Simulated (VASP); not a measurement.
Calculation: PBE GGA, VASP's PBE PAW potentials (set 64) (plane waves; VASP).

VASP input:

### POSCAR
```
Ga35GeN36
1
    4.8683178927    -8.4321738171     0.0000000000
    4.8683178927     8.4321738171     0.0000000000
    0.0000000000     0.0000000000    10.5562839806
Ga N Ge
35 36 1
Direct
  0.2220342108   0.1109028590   0.2497852312
  0.1111726508   0.2221714601   0.9998962916
  0.2216681117   0.1101780320   0.7505280044
  0.1101144957   0.2194649692   0.5007518433
  0.2227665633   0.4448287497   0.2483643644
  0.1111385638   0.5555136291   0.9999653654
  0.2195524196   0.4428370465   0.7495820333
  0.1101629183   0.5570485424   0.5010534446
  0.2220945693   0.7777843551   0.2499746284
  0.1110882255   0.8888256434   0.0002962849
  0.2218730607   0.7777317655   0.7506618326
  0.1107660384   0.8884931203   0.5000637356
  0.5558697389   0.1112878417   0.2498631391
  0.4443575761   0.2222693328   0.0001410952
  0.5554732295   0.1108527045   0.7505969482
  0.4422041422   0.2191815199   0.5009405299
  0.5549165188   0.4447351761   0.2485855486
  0.4443478893   0.5554488268   0.9995133762
  0.5561452080   0.4427555750   0.7495869042
  0.5551874694   0.7768698872   0.2485811993
  0.4444175253   0.8887472768   0.0002950409
  0.5562042689   0.7795973137   0.7496379819
  0.4425370191   0.8888358452   0.5008502094
  0.8885993950   0.1110985842   0.2497066946
  0.7777481607   0.2222177049   0.0000088897
  0.8885958667   0.1109654345   0.7505280778
  0.7776164177   0.2219796257   0.5006222439
  0.8885712716   0.4442348675   0.2498074050
  0.7775175054   0.5554514296   0.0002548341
  0.8884869819   0.4441118307   0.7505952159
  0.7794026132   0.5568626496   0.5009466567
  0.8890765191   0.7779595039   0.2500541911
  0.7775650486   0.8886990044   0.9999358392
  0.8888956396   0.7775463458   0.7506555954
  0.7795321879   0.8887939726   0.5011318639
  0.2217595238   0.1105294792   0.4379329447
  0.1112688738   0.2228166415   0.1886845223
  0.2222262096   0.1110420909   0.9384405316
  0.1108439740   0.2216448178   0.6881612054
  0.2291968850   0.4478504231   0.4403671444
  0.1111667349   0.5551926379   0.1886975360
  0.2226991996   0.4446114459   0.9370047686
  0.1108367378   0.5554038666   0.6884305792
  0.2219115943   0.7774592967   0.4380846781
  0.1111176101   0.8888187322   0.1883041458
  0.2223002021   0.7776890483   0.9385223286
  0.1106578637   0.8883601663   0.6882627286
  0.5554891301   0.1107282368   0.4381939657
  0.4447599499   0.2228392090   0.1888472081
  0.5552451544   0.1108750231   0.9385944195
  0.4439263727   0.2215557581   0.6882975461
  0.5512212360   0.4474986900   0.4404848135
  0.4441989915   0.5554465433   0.1875479081
  0.5551112927   0.4446145543   0.9370555127
  0.4439628497   0.5550258648   0.6814999595
  0.5513931238   0.7695378030   0.4404394262
  0.4448029616   0.8885552986   0.1889973679
  0.5550414646   0.7769838188   0.9371026785
  0.4440969130   0.8885668221   0.6882099074
  0.8883502778   0.1106464194   0.4381235781
  0.7777941492   0.2222841211   0.1880901774
  0.8889030542   0.1109223697   0.9384211062
  0.7775468639   0.2220025170   0.6885535483
  0.8883929664   0.4440037467   0.4381737914
  0.7769528925   0.5552787117   0.1889793308
  0.8888570238   0.4446706602   0.9385168764
  0.7773747248   0.5553442765   0.6883195319
  0.8885662421   0.7774520138   0.4381718215
  0.7770765408   0.8885045464   0.1886823150
  0.8886459872   0.7775491839   0.9386393267
  0.7774521952   0.8884855431   0.6884942695
  0.4437822124   0.5547381967   0.4998619604
```

File KPOINTS:
```
Automatic mesh
0
Gamma
1 1 1
0 0 0
```

### INCAR
```
LORBIT = 11   ! lm-projected
NELM = 100   ! most electronic steps
MAGMOM = 72*0.0139
SYSTEM = Ga35GeN36
LCHARG = F
NUPDOWN = 1
LMAXMIX = 4   ! l cut-off of mixed one-centre charges
ALGO = Fast
ISMEAR = 0
LASPH = T   ! aspherical one-centre terms
LHYPERFINE = T
GGA = PE
EDIFF = 1E-6
LREAL = Auto   ! projection in real space or not
ENCUT = 400   ! plane-wave cut-off (eV)
PREC = Normal
ISYM = 0
NELECT = 287.0
NELMIN = 4
SIGMA = 0.05   ! width (eV)
ISPIN = 2   ! spin-polarised
LWAVE = T
```

POTCAR, in this order: Ga N Ge (PBE.64 set). Program: vasp_gam. Read from the step before: WAVECAR.

**Question.** What will the output report for the largest plane-wave count and FFT grid (NGX, NGY, NGZ)?

**Answer.** 
* **largest plane-wave count**: 7908
* **FFT grid (NGX, NGY, NGZ)**: 48 × 48 × 54

The cell is a supercell with a defect, built from GaN (wurtzite): Ge_Ga, charge +2.
